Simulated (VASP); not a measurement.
Calculation: PBE GGA, VASP's PBE PAW potentials (set 64) (plane waves; VASP).

VASP ran on this input.

**KPOINTS**
```
kpoints
0
Gamma
 6 6 6
```

**POSCAR**
```
PbSe
1
    0.0000000000     3.0763927163     3.0763927163
    3.0763927163     0.0000000000     3.0763927163
    3.0763927163     3.0763927163     0.0000000000
Pb Se
1 1
Direct
  0.0000000000   0.0000000000   0.0000000000
  0.5000000000   0.5000000000   0.5000000000
```

INCAR:
```
SYSTEM  =  PbSe
PREC  =  Accurate; ENCUT  =  520; LREAL  =  .False.
LASPH  =  .True.
EDIFF  =  1E-6; NELM  =  100; ALGO  =  Normal
LMAXMIX  =  4
ISMEAR  =  0; SIGMA  =  0.05
GGA  =  PE
LWAVE  =  .True.; LCHARG  =  .False.
```

POTCAR, in this order: Pb_d Se (PBE.64 set). Program: vasp_std.

Output

File OSZICAR:
```
       N       E                     dE             d eps       ncg     rms          rms(c)
DAV:   1     0.159644337698E+03    0.15964E+03   -0.95080E+03   448   0.144E+03
DAV:   2     0.533216097338E+01   -0.15431E+03   -0.15024E+03   454   0.357E+02
DAV:   3    -0.814685500559E+01   -0.13479E+02   -0.13248E+02   624   0.110E+02
DAV:   4    -0.847761982127E+01   -0.33076E+00   -0.33060E+00   472   0.195E+01
DAV:   5    -0.848962055123E+01   -0.12001E-01   -0.12001E-01   650   0.379E+00    0.274E+00
DAV:   6    -0.819362222130E+01    0.29600E+00   -0.80007E-01   640   0.704E+00    0.154E+00
DAV:   7    -0.818916461293E+01    0.44576E-02   -0.12556E-01   494   0.197E+00    0.855E-01
DAV:   8    -0.819259280567E+01   -0.34282E-02   -0.13335E-02   496   0.153E+00    0.160E-01
DAV:   9    -0.819219446827E+01    0.39834E-03   -0.23913E-03   678   0.572E-01    0.561E-02
DAV:  10    -0.819227667617E+01   -0.82208E-04   -0.20522E-04   484   0.112E-01    0.195E-02
DAV:  11    -0.819228229126E+01   -0.56151E-05   -0.75154E-05   578   0.102E-01    0.633E-03
DAV:  12    -0.819228240682E+01   -0.11556E-06   -0.43834E-06   532   0.161E-02
   1 F= -.81922824E+01 E0= -.81922824E+01  d E =-.815637E-08
```

**OUTCAR**
```
------------------------ aborting loop because EDIFF is reached ----------------------------------------
  FORCE on cell =-STRESS in cart. coord.  units (eV):
  Direction    XX          YY          ZZ          XY          YZ          ZX
  --------------------------------------------------------------------------------------
  Total        0.5501512      0.5501512      0.5501512     -0.0000000     -0.0000000      0.0000000
  in kB       15.1369134     15.1369134     15.1369134     -0.0000000     -0.0000000      0.0000000
  external PRESSURE =      15.1369134 kB  Pullay stress =       0.0000000 kB
  volume of cell :       58.23
      direct lattice vectors                 reciprocal lattice vectors
     0.000000000  3.076392716  3.076392716    -0.162528014  0.162528014  0.162528014
     3.076392716  0.000000000  3.076392716     0.162528014 -0.162528014  0.162528014
     3.076392716  3.076392716  0.000000000     0.162528014  0.162528014 -0.162528014
  FREE ENERGIE OF THE ION-ELECTRON SYSTEM (eV)
  ---------------------------------------------------
  free  energy   TOTEN  =        -8.1922824068 eV

  energy  without entropy=       -8.1922823987  energy(sigma->0) =       -8.19228240
```
(Selected blocks of OUTCAR.)

The compound is PbSe in the rock salt structure. The cell was held fixed and isn't at PBE's own equilibrium: the positive pressure shows that it is compressed.
